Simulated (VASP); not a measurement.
# Black phosphorene monolayer: relaxation and electronic structure, part 3 of 3

Aim: model black phosphorene monolayer by a slab and find how far its highest filled level lies below the vacuum.

VASP 6.6.1; PBE with D3(BJ); plane waves and PAW (P).

So far. Step 2 (Surface relaxation): The run ended after 13 ionic steps, 0.130 eV below its first step, once forces and stress met EDIFFG = -0.02. Step 3 (Potential and states of the slab): The vacuum level lies 4.91 eV above the highest filled level at the upper face; both faces agree, as the slab has next to no dipole.

### 4. The slab in a field, field -0.1

A field across the slab, with the atoms held, gives the electronic response: the dipole changes linearly with the field, and the energy has a linear term from the slab's own dipole and a quadratic one from its polarisability.

The input, INCAR:

```
SYSTEM = P
PREC = Normal
ENCUT = 340
EDIFF = 1E-06
NELM = 120
ISMEAR = -1
SIGMA = 0.05
LREAL = .FALSE.
ALGO = Fast
GGA = PE
IVDW = 12
NBANDS = 16
LORBIT = 11
LWAVE = .FALSE.
LCHARG = .FALSE.
KPAR = 2
IDIPOL = 3
LDIPOL = .TRUE.
DIPOL = 0.5 0.5 0.5
EFIELD = -0.1
LVHAR = .TRUE.
```

The input, POSCAR:

```
P
1.0
    4.4393869838      0.0000000000      0.0000000000
    0.0000000000      3.2895064626      0.0000000000
    0.0000000000      0.0000000000     20.2400000000
P
4
Direct
    0.0826516467      0.0000000000      0.4476830114
    0.4170898279      0.5000000000      0.4476572422
    0.9173483533      0.0000000000      0.5523169886
    0.5829101721      0.5000000000      0.5523427578
```

The input, KPOINTS:

```
Automatic mesh
0
Gamma
8 10 1
0 0 0
```

PAW data sets: P (PBE family, release 64).

On the command line:

```bash
> mpirun -np 2 vasp_std
```

The program printed:

```text
[... set-up lines as in an earlier step ...]
 entering main loop
       N       E                     dE             d eps       ncg     rms          rms(c)
DAV:   1     0.111440337416E+03    0.11144E+03   -0.53140E+03   960   0.635E+02
DAV:   2    -0.901795798731E+01   -0.12046E+03   -0.11454E+03  1336   0.148E+02
DAV:   3    -0.214085123764E+02   -0.12391E+02   -0.12341E+02  1344   0.559E+01
DAV:   4    -0.216586879033E+02   -0.25018E+00   -0.24961E+00  1416   0.983E+00
DAV:   5    -0.216648326610E+02   -0.61448E-02   -0.61438E-02  1416   0.132E+00    0.104E+01
RMM:   6    -0.215022721042E+02    0.16256E+00   -0.10041E-01  1052   0.145E+00    0.623E+00
RMM:   7    -0.214297404786E+02    0.72532E-01   -0.20023E-01  1082   0.218E+00    0.291E-01
RMM:   8    -0.214298340491E+02   -0.93570E-04   -0.17670E-02  1192   0.863E-01    0.218E-01
RMM:   9    -0.214289331629E+02    0.90089E-03   -0.35977E-03  1186   0.397E-01    0.556E-02
RMM:  10    -0.214289636197E+02   -0.30457E-04   -0.11527E-03  1378   0.192E-01    0.740E-02
RMM:  11    -0.214291125071E+02   -0.14889E-03   -0.41828E-04  1168   0.919E-02    0.921E-02
RMM:  12    -0.214292099117E+02   -0.97405E-04   -0.17888E-04  1216   0.591E-02    0.391E-02
RMM:  13    -0.214296263973E+02   -0.41649E-03   -0.10012E-04  1181   0.440E-02    0.151E-02
RMM:  14    -0.214297043090E+02   -0.77912E-04   -0.24155E-05  1167   0.228E-02    0.128E-02
RMM:  15    -0.214298219050E+02   -0.11760E-03   -0.94460E-06  1030   0.135E-02    0.698E-03
RMM:  16    -0.214298326643E+02   -0.10759E-04   -0.36469E-06   945   0.768E-03    0.761E-03
RMM:  17    -0.214298560489E+02   -0.23385E-04   -0.25723E-06   962   0.609E-03    0.681E-04
RMM:  18    -0.214298570575E+02   -0.10086E-05   -0.37140E-07   664   0.285E-03    0.475E-04
RMM:  19    -0.214298663419E+02   -0.92844E-05   -0.45748E-07   727   0.271E-03    0.686E-04
RMM:  20    -0.214298679251E+02   -0.15832E-05   -0.88469E-08   456   0.159E-03    0.814E-04
RMM:  21    -0.214298711177E+02   -0.31927E-05   -0.13996E-07   562   0.164E-03    0.117E-04
RMM:  22    -0.214298714320E+02   -0.31424E-06   -0.19766E-08   331   0.124E-03
   1 F= -.22422717E+02 E0= -.22422706E+02  d E =-.221399E-04
```

Wall time 15 s (2 MPI ranks of AMD EPYC 9R45, shared host); peak memory 0.35 GiB; 26 s of CPU time.

From OUTCAR (step 4):

```text
The static configuration has the point symmetry C_2h.

 Found     30 irreducible k-points:

   NELECT =      20.0000    total number of electrons

 dipolmoment           0.000000      0.000000     -0.037006 electrons x Angstroem

 E-fermi :  -1.7020

 k-point     1 :       0.0000    0.0000    0.0000
  band No.  band energies     occupation
    ...
      6      -6.6289      2.00000
      7      -5.5511      2.00000
      8      -3.9654      2.00000
      9      -3.8502      2.00000
     10      -2.0879      1.99911
     11      -1.3478      0.00168
     12      -0.5090      0.00000
     13       0.6607      0.00000
     14       1.3804      0.00000
     15       2.0879      0.00000
    ...

 k-point     2 :       0.1250    0.0000    0.0000
  band No.  band energies     occupation
    ...
      6      -6.4147      2.00000
      7      -5.4850      2.00000
      8      -3.8970      2.00000
      9      -3.5184      2.00000
     10      -2.6797      2.00000
     11      -0.8296      0.00000
     12      -0.4413      0.00000
     13       0.4969      0.00000
     14       1.2696      0.00000
     15       2.2474      0.00000
    ...

 Edisp (eV)   -0.99285

  Total      -0.02440     0.04264    -0.02919     0.00000     0.00000    -0.01356
  in kB      -0.13229     0.23116    -0.15820     0.00000     0.00000    -0.07350
  external pressure =       -0.02 kB  Pullay stress =        0.00 kB

 POSITION                                       TOTAL-FORCE (eV/Angst)
 -----------------------------------------------------------------------------------
      0.36692      0.00000      9.06110         0.009111      0.000000     -0.011019
      1.85162      1.64475      9.06058        -0.002730      0.000000     -0.000572
      4.07246      0.00000     11.17890        -0.006225      0.000000      0.011038
      2.58776      1.64475     11.17942        -0.000156      0.000000      0.000554
 -----------------------------------------------------------------------------------
    total drift:                               -0.000001     -0.000000     -0.000005

  FREE ENERGIE OF THE ION-ELECTRON SYSTEM (eV)
  ---------------------------------------------------
  free  energy   TOTEN  =       -22.4227170107 eV

  energy  without entropy=      -22.4226948708  energy(sigma->0) =      -22.42270594

 vacuum level on the upper side and lower side of the slab         3.568         2.087

 total charge
# of ion       s       p       d       tot
------------------------------------------
    1        1.080   1.389   0.000   2.469
    2        1.080   1.389   0.000   2.469
    3        1.081   1.387   0.000   2.468
    4        1.081   1.387   0.000   2.468
--------------------------------------------------
tot          4.322   5.553   0.000   9.874

[... 8 parts as in an earlier step ...]

[... 5 further parts left out ...]
```

This step gave:

```
electronic steps               : 22
Fermi energy                   : -1.702 eV
dipole moment                  : 0, 0, -0.03701 e·Å
gap on the k-mesh              : 0.7401 eV
least direct gap on the k-mesh : 0.7401 eV
```

Zero at the Fermi level. Planar average of the electrostatic potential against height:

height (Å), planar average of the electrostatic potential (eV) and a bar from the least value:
```
        0        4.5 #############################
        1        3.8 ############################
        2        3.9 ############################
        3        4.0 #############################
        4        4.1 #############################
        5        4.2 #############################
        6        4.3 #############################
        7        4.3 #############################
        8        2.0 ##########################
        9      -18.2 
       10       -1.1 ######################
       11      -17.2 #
       12       -0.4 #######################
       13        4.3 #############################
       14        4.7 #############################
       15        4.8 #############################
       16        4.9 ##############################
       17        5.0 ##############################
       18        5.1 ##############################
       19        5.2 ##############################
       20        5.1 ##############################
```

VASP counts the dipole in electrons times Å, so a positive number points the physical dipole along −c. A positive EFIELD is likewise a physical field along −c.

Energy at zero smearing: -22.42271 eV.

### 5. The slab in a field, field 0.1

INCAR, as its differences from that of step 4:

```diff
@@ -19,3 +19,3 @@
 DIPOL = 0.5 0.5 0.5
-EFIELD = -0.1
+EFIELD = 0.1
 LVHAR = .TRUE.
```

POSCAR is that of step 4.

KPOINTS is that of step 4.

On the command line:

```bash
> mpirun -np 2 vasp_std
```

The program printed:

```text
[... set-up lines as in an earlier step ...]
 entering main loop
       N       E                     dE             d eps       ncg     rms          rms(c)
DAV:   1     0.111365589730E+03    0.11137E+03   -0.53145E+03   960   0.635E+02
DAV:   2    -0.930360164714E+01   -0.12067E+03   -0.11481E+03  1392   0.148E+02
DAV:   3    -0.214125429488E+02   -0.12109E+02   -0.12062E+02  1328   0.556E+01
DAV:   4    -0.216592789208E+02   -0.24674E+00   -0.24626E+00  1432   0.975E+00
DAV:   5    -0.216648282644E+02   -0.55493E-02   -0.55480E-02  1416   0.126E+00    0.104E+01
RMM:   6    -0.215022610190E+02    0.16257E+00   -0.10064E-01  1042   0.146E+00    0.623E+00
RMM:   7    -0.214297141012E+02    0.72547E-01   -0.20097E-01  1080   0.218E+00    0.292E-01
RMM:   8    -0.214298089116E+02   -0.94810E-04   -0.17710E-02  1189   0.866E-01    0.219E-01
RMM:   9    -0.214289274464E+02    0.88147E-03   -0.36772E-03  1181   0.396E-01    0.565E-02
RMM:  10    -0.214289562117E+02   -0.28765E-04   -0.11976E-03  1382   0.194E-01    0.752E-02
RMM:  11    -0.214291122085E+02   -0.15600E-03   -0.38302E-04  1173   0.891E-02    0.897E-02
RMM:  12    -0.214292123136E+02   -0.10011E-03   -0.17565E-04  1219   0.583E-02    0.384E-02
RMM:  13    -0.214296293342E+02   -0.41702E-03   -0.10150E-04  1181   0.437E-02    0.151E-02
RMM:  14    -0.214297046038E+02   -0.75270E-04   -0.22164E-05  1173   0.222E-02    0.135E-02
RMM:  15    -0.214298226585E+02   -0.11805E-03   -0.91989E-06  1027   0.133E-02    0.731E-03
RMM:  16    -0.214298325116E+02   -0.98532E-05   -0.34869E-06   947   0.752E-03    0.768E-03
RMM:  17    -0.214298555482E+02   -0.23037E-04   -0.24593E-06   956   0.596E-03    0.729E-04
RMM:  18    -0.214298573580E+02   -0.18098E-05   -0.37600E-07   657   0.282E-03    0.451E-04
RMM:  19    -0.214298669180E+02   -0.95600E-05   -0.47475E-07   713   0.266E-03    0.618E-04
RMM:  20    -0.214298689493E+02   -0.20313E-05   -0.10217E-07   478   0.166E-03    0.687E-04
RMM:  21    -0.214298711686E+02   -0.22193E-05   -0.90289E-08   515   0.153E-03    0.161E-04
RMM:  22    -0.214298715588E+02   -0.39019E-06   -0.20888E-08   344   0.129E-03
   1 F= -.22422717E+02 E0= -.22422706E+02  d E =-.221402E-04
```

Run time: 14 s. Hardware: 2 MPI ranks; peak memory 0.35 GiB; 25 s of CPU time.

Parts of OUTCAR (step 5):

```text
   NELECT =      20.0000    total number of electrons

 dipolmoment           0.000000      0.000000      0.037005 electrons x Angstroem

 E-fermi :  -1.7020

 k-point     1 :       0.0000    0.0000    0.0000
  band No.  band energies     occupation
    ...
      6      -6.6289      2.00000
      7      -5.5511      2.00000
      8      -3.9654      2.00000
      9      -3.8502      2.00000
     10      -2.0879      1.99911
     11      -1.3478      0.00168
     12      -0.5090      0.00000
     13       0.6608      0.00000
     14       1.3804      0.00000
     15       2.0868      0.00000
    ...

 Edisp (eV)   -0.99285

  Total      -0.02440     0.04266    -0.02922     0.00000     0.00000    -0.01356
  in kB      -0.13226     0.23124    -0.15840     0.00000     0.00000    -0.07351
  external pressure =       -0.02 kB  Pullay stress =        0.00 kB

 POSITION                                       TOTAL-FORCE (eV/Angst)
 -----------------------------------------------------------------------------------
      0.36692      0.00000      9.06110         0.006211      0.000000     -0.011047
      1.85162      1.64475      9.06058         0.000171      0.000000     -0.000561
      4.07246      0.00000     11.17890        -0.009115      0.000000      0.011029
      2.58776      1.64475     11.17942         0.002733      0.000000      0.000580
 -----------------------------------------------------------------------------------
    total drift:                                0.000000     -0.000000     -0.000000

  FREE ENERGIE OF THE ION-ELECTRON SYSTEM (eV)
  ---------------------------------------------------
  free  energy   TOTEN  =       -22.4227171375 eV

  energy  without entropy=      -22.4226949973  energy(sigma->0) =      -22.42270607

 vacuum level on the upper side and lower side of the slab         2.087         3.568

[... 8 parts as in an earlier step ...]

[... 9 further parts left out ...]
```

Numbers from this step:

- dipole moment: 0, 0, 0.03701 e·Å

Zero at the Fermi level. Table of planar average of the electrostatic potential by height:

height (Å), planar average of the electrostatic potential (eV) and a bar from the least value:
```
      0.0        4.5 #############################
      0.5        5.3 ##############################
      1.0        5.2 ##############################
      1.5        5.2 ##############################
      2.0        5.1 ##############################
      2.5        5.1 ##############################
      3.0        5.0 ##############################
      3.5        5.0 ##############################
      4.0        4.9 ##############################
      4.5        4.9 #############################
      5.0        4.8 #############################
      5.5        4.8 #############################
      6.0        4.7 #############################
      6.5        4.6 #############################
      7.0        4.5 #############################
      7.5        4.0 ############################
      8.0        2.0 ##########################
      8.5       -6.8 ###############
      9.0      -18.2 
      9.5      -11.3 #########
     10.0       -1.1 ######################
     10.5       -4.6 #################
     11.0      -17.2 #
     11.5      -13.9 #####
     12.0       -0.5 #######################
     12.5        3.3 ############################
     13.0        4.2 #############################
     13.5        4.4 #############################
     14.0        4.4 #############################
     14.5        4.3 #############################
     15.0        4.3 #############################
     15.5        4.2 #############################
     16.0        4.2 #############################
     16.5        4.1 #############################
     17.0        4.1 ############################
     17.5        4.0 ############################
     18.0        4.0 ############################
     18.5        3.9 ############################
     19.0        3.9 ############################
     19.5        3.8 ############################
     20.0        3.9 ############################
```

Energy at zero smearing: -22.42271 eV.

### 6. Putting the energies together

This step: slab, PBE + D3(BJ); plane waves and PAW (VASP 6.6.1).

This step runs nothing: it gathers the runs above.

Numbers from this step:

* polarisability per area of the slab or monolayer: 0.3649 Å
* ionisation potential at the upper face: 4.913 eV

VASP counts both for electrons: a positive EFIELD is a field along -c, and a positive dipole, in electrons times A, points along -c. Field, by row:

| EFIELD (eV/Å) | dipole along z (e Å) | energy change (eV) |
| --- | --- | --- |
| -0.1 | -0.03701 | -0.001849 |
| 0 | 0 | 0 |
| 0.1 | 0.03701 | -0.001849 |

The polarisability is the slope of the dipole against the field, as a volume for each unit of area.

### 7. Summary of results

| Item | Value |
| --- | --- |
| ionisation potential of the clean slab | 4.91 eV |
| polarisability per area of the slab or monolayer | 0.365 Å |

**Reading.** The ionisation potential is 4.91 eV at both faces. The atom that ends on top (P) moved outwards by 0.04 Å, counted from the mean of all atoms. Semilocal band edges put the ionisation potential too low and the gap too small. The slab has a gap, so the level below the vacuum is counted from the highest filled level.

[Lines on the potential files, build, host, timing and source positions are cut from VASP's logs without a mark.]

[Logs are printed without paths, hosts, clocks, repeated set-up lines and the standing remarks that a program may print on its own settings, such as how far it seeks lower states.]

[Hosts, paths, dates, database ids (printed as entryN), source tags and the programs' standing remarks are cut or masked in the printed files.]

[Runs that stopped without an error message from VASP are left out.]

[In band tables of VASP the shares of atoms and orbitals are scaled to a sum of 1 inside the atoms' spheres.]
